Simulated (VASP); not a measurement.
These are PBE0 hybrid, VASP's PBE PAW potentials (set 64) (plane waves; VASP 6.6.1) values and carry that method's errors.

VASP ran on this input.

**KPOINTS**
```
Automatic mesh
0
Gamma
6 6 6
0 0 0
```

### INCAR
```
LASPH = .True.
HFRCUT = -1
SIGMA = 0.05
ENCUT = 520
LHFCALC = .True.
NELM = 60
LCHARG = .False.
LWAVE = .False.
ISMEAR = 0   # Gaussian
ALGO = Normal   # blocked Davidson
GGA = PE
LREAL = .False.   # projection in real space or not
PREC = Accurate
SYSTEM = ZnTe
AEXX = 0.25
PRECFOCK = Fast
EDIFF = 1E-6
ISIF = 2
LMAXMIX = 4   # l cut-off of mixed one-centre charges
ISYM = 3
```

POSCAR:
```
ZnTe
1
    0.0000000000     3.0288075868     3.0288075868
    3.0288075868     0.0000000000     3.0288075868
    3.0288075868     3.0288075868     0.0000000000
Zn Te
1 1
Direct
  0.0000000000   0.0000000000   0.0000000000
  0.2500000000   0.2500000000   0.2500000000
```

POTCAR, in this order: Zn Te (PBE.64 set). Program: vasp_std. Read from the step before: WAVECAR.

**Question.** What will the output report for the number of irreducible k-points (NKPTS), largest plane-wave count, number of space-group operations, FFT grid (NGX, NGY, NGZ)?

**Answer.** 
```json
{
  "number of irreducible k-points (NKPTS)": "16",
  "largest_plane_wave_count": "1524",
  "number_of_space_group_operations": "24",
  "FFT grid (NGX, NGY, NGZ)": "32 × 32 × 32"
}
```

The compound is ZnTe in the zinc blende structure. This cell is one point of a volume scan, at 0.94 of the reference volume. The cell's shape comes from a PBE relaxation.
